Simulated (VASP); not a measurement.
## A vacancy on the Tc site in a supercell of Tc

Wanted: what a vacancy on the Tc site costs in Tc and how the lattice relaxes round it.

Program: VASP 6.6.1. Level of theory: PBEsol; plane waves and PAW (Tc). Results are calculated unless marked as measured.

## (1) The host crystal

It takes space group P6_3/mmc (No. 194, hexagonal). The conventional cell has a = 2.740 Å, b = 2.740 Å, c = 4.395 Å, α = 90.00°, β = 90.00°, γ = 120.00°. Tc has 12 Tc at 2.71 to 2.74 Å nearest.

## (2) The host at zero pressure

First cell and atoms are relaxed at a raised cutoff, so that later runs start from this functional's own cell.

INCAR

```
SYSTEM = Tc
PREC = Accurate
ENCUT = 350
EDIFF = 1E-06
NELM = 120
ISMEAR = 1
SIGMA = 0.15
LREAL = .FALSE.
ALGO = Normal
GGA = PS
NBANDS = 13
LASPH = .TRUE.
LORBIT = 11
LWAVE = .FALSE.
LCHARG = .FALSE.
KPAR = 8
IBRION = 2
NSW = 40
ISIF = 3
EDIFFG = -0.02
POTIM = 0.4
```

POSCAR

```
Tc
1.0
    2.7400000000      0.0000000000      0.0000000000
   -1.3700000000      2.3729096064      0.0000000000
    0.0000000000      0.0000000000      4.3949600000
Tc
2
Direct
    0.0000000000      0.0000000000      0.0000000000
    0.3333333333      0.6666666667      0.5000000000
```

KPOINTS

```
Automatic mesh
0
Gamma
14 14 8
0 0 0
```

PAW data sets: Tc (PBE family, release 64).

On the command line:

```
$ mpirun -np 8 vasp_std
```

What it wrote:

```text
[banner, memory and clock lines left out]
running    8 mpi-ranks, on    1 nodes
 distrk:  each k-point on    1 cores,    8 groups
 distr:  one band on    1 cores,    1 groups

 POSCAR found type information on POSCAR Tc
 POSCAR found :  1 types and       2 ions
|                                                                             |
|           W    W    AA    RRRRR   N    N  II  N    N   GGGG   !!!           |
|           W    W   A  A   R    R  NN   N  II  NN   N  G    G  !!!           |
|           W    W  A    A  R    R  N N  N  II  N N  N  G       !!!           |
|           W WW W  AAAAAA  RRRRR   N  N N  II  N  N N  G  GGG   !            |
|           WW  WW  A    A  R   R   N   NN  II  N   NN  G    G                |
|           W    W  A    A  R    R  N    N  II  N    N   GGGG   !!!           |
|                                                                             |
|     For optimal performance we recommend to set                             |
|       NCORE = 2 up to number-of-cores-per-socket                            |
|     NCORE specifies how many cores store one orbital (NPAR=cpu/NCORE).      |
|     This setting can greatly improve the performance of VASP for DFT.       |
|     The default, NCORE=1 might be grossly inefficient on modern             |
|     multi-core architectures or massively parallel machines. Do your        |
|     Unfortunately you need to use the default for GW and RPA                |
|     calculations (for HF NCORE is supported but not extensively tested      |
|     yet).                                                                   |
|                                                                             |

|                                                                             |
|               ----> ADVICE to this user running VASP <----                  |
|                                                                             |
|     You enforced a specific xc type in the INCAR file but a different       |
|     [... a line on the potential file left out ...]
|     I HOPE YOU KNOW WHAT YOU ARE DOING!                                     |
|                                                                             |

 LDA part: xc-table for (Slater+PW92), standard interpolation
 POSCAR, INCAR and KPOINTS ok, starting setup
 FFT: planning ... GRIDC
 FFT: planning ... GRID_SOFT
 FFT: planning ... GRID
 WAVECAR not read
 entering main loop
       N       E                     dE             d eps       ncg     rms          rms(c)
DAV:   1     0.296015527242E+02    0.29602E+02   -0.48776E+03  3160   0.669E+02
DAV:   2    -0.230600803612E+02   -0.52662E+02   -0.47919E+02  3625   0.157E+02
DAV:   3    -0.242065858231E+02   -0.11465E+01   -0.11347E+01  3705   0.240E+01
DAV:   4    -0.242154579410E+02   -0.88721E-02   -0.88713E-02  3775   0.233E+00
DAV:   5    -0.242156133178E+02   -0.15538E-03   -0.15538E-03  3815   0.303E-01    0.244E+01
DAV:   6    -0.228536988329E+02    0.13619E+01   -0.18730E+00  3550   0.113E+01    0.804E+00
DAV:   7    -0.225830946296E+02    0.27060E+00   -0.56878E-01  3855   0.603E+00    0.334E-01
DAV:   8    -0.225687824195E+02    0.14312E-01   -0.71442E-03  3530   0.547E-01    0.147E-01
DAV:   9    -0.225664084537E+02    0.23740E-02   -0.10834E-03  3670   0.202E-01    0.318E-02
DAV:  10    -0.225664280242E+02   -0.19571E-04   -0.81821E-05  3878   0.723E-02    0.274E-02
DAV:  11    -0.225664215829E+02    0.64412E-05   -0.18020E-06  2901   0.118E-02    0.313E-03
DAV:  12    -0.225664205986E+02    0.98430E-06   -0.15099E-07  2050   0.313E-03
   1 F= -.22566421E+02 E0= -.22566010E+02  d E =-.225664E+02
 curvature:   0.00 expect dE= 0.000E+00 dE for cont linesearch  0.000E+00
 trial: gam= 0.00000 g(F)=  0.558E-48 g(S)=  0.162E+00 ort = 0.000E+00 (trialstep = 0.100E+01)
 search vector abs. value=  0.162E+00
 bond charge predicted
       N       E                     dE             d eps       ncg     rms          rms(c)
DAV:   1    -0.228227050087E+02   -0.25628E+00   -0.14442E+01  3350   0.348E+01    0.967E+00
DAV:   2    -0.224970959064E+02    0.32561E+00   -0.42256E-01  3475   0.552E+00    0.269E+00
DAV:   3    -0.224457184865E+02    0.51377E-01   -0.11682E-01  3570   0.282E+00    0.493E-01
DAV:   4    -0.224477117673E+02   -0.19933E-02   -0.47071E-03  3680   0.361E-01    0.414E-02
DAV:   5    -0.224481558009E+02   -0.44403E-03   -0.31562E-04  3877   0.118E-01    0.397E-02
DAV:   6    -0.224483184177E+02   -0.16262E-03   -0.12731E-04  3545   0.717E-02    0.195E-02
DAV:   7    -0.224483187938E+02   -0.37615E-06   -0.45896E-06  3759   0.165E-02
   2 F= -.22448319E+02 E0= -.22448231E+02  d E =0.118102E+00
[...]
3 F= -.22591822E+02 E0= -.22591469E+02  d E =-.254018E-01
[...]
4 F= -.22591837E+02 E0= -.22591486E+02  d E =-.254168E-01
[...]
5 F= -.22591830E+02 E0= -.22591480E+02  d E =-.254090E-01
[...]
6 F= -.22591851E+02 E0= -.22591465E+02  d E =-.216641E-04
[...]
7 F= -.22591875E+02 E0= -.22591502E+02  d E =-.450225E-04
 curvature:  -0.26 expect dE=-0.136E-04 dE for cont linesearch -0.105E-07
 trial: gam= 0.30477 g(F)=  0.330E-50 g(S)=  0.532E-04 ort =-0.274E-05 (trialstep = 0.793E+00)
 search vector abs. value=  0.685E-04
 bond charge predicted
       N       E                     dE             d eps       ncg     rms          rms(c)
DAV:   1    -0.225919344787E+02   -0.60288E-04   -0.32804E-03  3270   0.431E-01    0.681E-02
DAV:   2    -0.225918924023E+02    0.42076E-04   -0.42926E-05  3690   0.527E-02    0.224E-02
DAV:   3    -0.225918841218E+02    0.82805E-05   -0.13870E-05  3555   0.275E-02    0.423E-03
DAV:   4    -0.225918842813E+02   -0.15956E-06   -0.54418E-07  1695   0.540E-03
   8 F= -.22591884E+02 E0= -.22591495E+02  d E =-.970700E-05
 trial-energy change:   -0.000010  1 .order   -0.000009   -0.000041    0.000024
 step:   0.5022(harm=  0.5022)  dis= 0.00000  next Energy=   -22.591888 (dE=-0.131E-04)
 reached required accuracy - stopping structural energy minimisation
```

The job ended after 10 s (8 MPI ranks of Intel Xeon 6975P-C (Granite Rapids), shared host; peak memory 1.1 GiB).

The logs omit lines about the potential files and the build; timing stands in the text.

OUTCAR, selected parts (step 2):

```text
ion  position               nearest neighbor table
   1  0.000  0.000  0.000-   2 2.71   2 2.71   2 2.71   2 2.71   2 2.71   2 2.71
   2  0.333  0.667  0.500-   1 2.71   1 2.71   1 2.71   1 2.71   1 2.71   1 2.71

  LATTYP: Found a hexagonal cell.
 ALAT       =     2.7400000000
 C/A-ratio  =     1.6040000000

 Subroutine GETGRP returns: Found 24 space group operations
 (whereof 12 operations were pure point group operations)

The static configuration has the point symmetry D_3h.
 The point group associated with its full space group is D_6h.

 Found    120 irreducible k-points:

   k-points           NKPTS =    120   k-points in BZ     NKDIM =    120   number of bands    NBANDS=     13

   dimension x,y,z NGX =    18 NGY =   18 NGZ =   28
   dimension x,y,z NGXF=    36 NGYF=   36 NGZF=   56

   ENCUT  =  350.0 eV  25.72 Ry    5.07 a.u.   4.18  4.18  6.70*2*pi/ulx,y,z

   NELECT =      14.0000    total number of electrons

 k-points in reciprocal lattice and weights: Automatic mesh
   0.00000000  0.00000000  0.00000000       0.001
   0.07142857  0.00000000  0.00000000       0.004
   0.14285714  0.00000000  0.00000000       0.004
   0.21428571  0.00000000  0.00000000       0.004
   0.28571429  0.00000000  0.00000000       0.004
   0.35714286  0.00000000  0.00000000       0.004
   0.42857143  0.00000000  0.00000000       0.004
   0.50000000  0.00000000  0.00000000       0.002
   0.07142857  0.07142857  0.00000000       0.004
[...]
0.28571429  0.28571429  0.50000000       0.004
   0.35714286  0.28571429  0.50000000       0.004

 average (electrostatic) potential at core
       1 -63.9462       2 -63.9462

 E-fermi :  13.5425

 k-point     1 :       0.0000    0.0000    0.0000
  band No.  band energies     occupation
    ...
      5      12.0530      2.00000
      6      12.7119      2.00000
      7      12.7119      2.00000
      8      13.4241      1.97467
      9      13.4241      1.97467
     10      15.3266     -0.00000
     11      16.2410     -0.00000
     12      16.2410     -0.00000
     13      25.0846      0.00000

 k-point     2 :       0.0714    0.0000    0.0000
  band No.  band energies     occupation
    ...
      5      12.3980      2.00000
      6      12.6084      2.00000
      7      12.8713      2.00000
      8      13.1681      2.00235
      9      13.2859      2.03617
     10      14.2974     -0.00000
     11      16.3308     -0.00000
     12      17.5610      0.00000
     13      25.0619      0.00000

 k-point     3 :       0.1429    0.0000    0.0000
  band No.  band energies     occupation
    ...
      5      12.3013      2.00000
      6      12.6181      2.00000
      7      12.9142      2.00000
      8      12.9453      2.00000
      9      13.3379      2.06599
     10      13.5942      0.45350
     11      16.5351     -0.00000
     12      19.3510      0.00000
     13      24.9525      0.00000

  Total        0.0064121      0.0064121      0.0285794      0.0000000      0.0000000     -0.0000000
  in kB        0.3705068      0.3705068      1.6513790      0.0000000      0.0000000     -0.0000000
  external PRESSURE =       0.7974642 kB  Pullay stress =       0.0000000 kB

  energy-cutoff  :      350.00
  volume of cell :       27.73
      direct lattice vectors                 reciprocal lattice vectors
     2.715374752 -0.000000000 -0.000000000     0.368273292  0.212622685  0.000000000
    -1.357687376  2.351583516  0.000000000     0.000000000  0.425245369  0.000000000
    -0.000000000  0.000000000  4.342367426     0.000000000 -0.000000000  0.230289126

 POSITION                                       TOTAL-FORCE (eV/Angst)
 -----------------------------------------------------------------------------------
      2.71537     -0.00000      4.34237        -0.000000     -0.000000     -0.000000
     -0.00000      1.56772      2.17118         0.000000      0.000000      0.000000
 -----------------------------------------------------------------------------------
    total drift:                                0.000000     -0.000000     -0.000000

  FREE ENERGIE OF THE ION-ELECTRON SYSTEM (eV)
  ---------------------------------------------------
  free  energy   TOTEN  =       -22.5918842813 eV

  energy  without entropy=      -22.5907178669  energy(sigma->0) =      -22.59149548

 reached required accuracy - stopping structural energy minimisation

 total charge
# of ion       s       p       d       tot
------------------------------------------
    1        0.594   0.747   5.512   6.853
    2        0.594   0.747   5.512   6.853
--------------------------------------------------
tot          1.188   1.495  11.024  13.707

[... 3 further parts left out ...]
```

CONTCAR:

```
Tc
   1.00000000000000
     2.7153747515179072   -0.0000000000000000   -0.0000000000000000
    -1.3576873757589536    2.3515835156391756    0.0000000000000000
    -0.0000000000000000    0.0000000000000000    4.3423674261612062
  Tc
     2
Direct
     1.0000000000000000    0.0000000000000000    1.0000000000000000
     0.3333333332999970    0.6666666667000030    0.5000000000000000
```

The PAW data sets were made with PBE, which is usual practice but a small mismatch for other functionals. The data set Tc keeps the semicore shell frozen, which is cheaper and a little less accurate. The run keeps the 24 symmetry operations of its start, so it cannot find a distortion of lower symmetry.

Step by step:

```
step  energy less that of the first step (eV)  largest force (eV/Å)  pressure (GPa)  volume (Å³)
   1                                   0.0000                0.0000           -9.36        28.58
   2                                   0.1181                0.0000           26.72        25.90
   3                                  -0.0254                0.0000           -0.23        27.75
   4                                  -0.0254                0.0000            0.00        27.73
   5                                  -0.0254                0.0000            0.20        27.72
   6                                  -0.0254                0.0000           -0.37        27.77
   7                                  -0.0255                0.0000           -0.14        27.75
   8                                  -0.0255                0.0000            0.08        27.73
```

```
conventional cell, symmetrised  before  after  change
                         a (Å)   2.740  2.715  -0.9 %
                         b (Å)   2.740  2.715  -0.9 %
                         c (Å)   4.395  4.342  -1.2 %
              volume (Å³/atom)   14.29  13.86  -3.0 %
```

The relaxed structure:

```cif
data_structure
_symmetry_space_group_name_H-M 'P 1'
_symmetry_Int_Tables_number 1
_cell_length_a 2.7154
_cell_length_b 2.7154
_cell_length_c 4.3424
_cell_angle_alpha 90.000
_cell_angle_beta 90.000
_cell_angle_gamma 120.000
_cell_volume 27.73
loop_
_atom_site_label
_atom_site_type_symbol
_atom_site_fract_x
_atom_site_fract_y
_atom_site_fract_z
_atom_site_occupancy
Tc1 Tc 0.00000 0.00000 0.00000 1
Tc2 Tc 0.33333 0.66667 0.50000 1
```

Numbers from this step:

```
electronic cycles                               : 47
electrons                                       : 14
free energy (TOTEN)                             : -22.59 eV
energy at zero smearing                         : -22.59 eV
Fermi energy                                    : 13.54 eV
labelled metallic, from the levels on this mesh : yes
```

The run ended after 8 ionic steps, 0.025 eV below its first step, once forces and stress met EDIFFG = -0.02.

[end of part 1 of 3]

[Lines on the potential files, build, host, timing and source positions are cut from VASP's logs without a mark.]

[Logs are printed without paths, hosts, clocks, repeated set-up lines and the standing remarks that a program may print on its own settings, such as how far it seeks lower states.]

[Hosts, paths, dates, database ids (printed as entryN), source tags and the programs' standing remarks are cut or masked in the printed files.]

[In band tables of VASP the shares of atoms and orbitals are scaled to a sum of 1 inside the atoms' spheres.]

[Runs that stopped without an error message from VASP are left out.]
